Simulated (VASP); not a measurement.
VASP runs on KBr (space group Fm-3m) share one base input (PBE GGA, plane waves, VASP's PBE PAW potentials (set 64)) and change the settings named in each case.

POSCAR:
```
KBr
4.665240
  0.0000000000   0.7071068155   0.7071068155
  0.7071068155   0.0000000000   0.7071068155
  0.7071068155   0.7071068155   0.0000000000
K Br
1 1
direct
  0.0000000000   0.0000000000   0.0000000000
  0.5000000000   0.5000000000   0.5000000000
```

**INCAR**
```
! general
SYSTEM =KBr
PREC   =Accurate
ENCUT  =300
LREAL  =.FALSE.
LASPH  =.TRUE.

! electronic loop
EDIFF  =1E-6
NELM   =100
ALGO   =Normal
LMAXMIX=4

! smearing
ISMEAR =0
SIGMA  =0.01

! functional
GGA    =PE

! ions
ISIF   =2

! output
LWAVE  =.FALSE.
LCHARG =.FALSE.
```

File KPOINTS:
```
Regular mesh
0
gamma
9 9 9
0 0 0
```

POTCAR, in this order: K_sv Br (PBE.64 set). Program: vasp_std.

```tsv
change	E(σ→0) (eV/atom)	pressure (GPa)
base run	-3.1069	0.64
ENCUT = 120	(withheld)	(withheld)
ENCUT = 150	-3.0801	-17.17
ENCUT = 180	-3.1223	-3.79
ENCUT = 210	-3.1102	-0.23
ENCUT = 240	-3.1071	0.55
ENCUT = 270	-3.1066	0.63
ENCUT = 345	-3.1070	0.71
ENCUT = 390	-3.1072	0.75
ENCUT = 450	-3.1072	0.77
ENCUT = 525	-3.1074	0.78
ENCUT = 600	-3.1074	0.79
KPOINTS 1×1×1 Γ-centred mesh	-1.4938	12.91
```

### Question
Some entries are withheld; supply them.

### Answer

- ENCUT = 120, E(σ→0) (eV/atom): -2.5686
- ENCUT = 120, pressure (GPa): -55.70

Energies of different potentials or functionals have different zeros.

The structure comes from a computed database's KBr entry; how it stands against other phases isn't given here. The cell was not relaxed at this level, its lattice was scaled by up to 2.5 %.
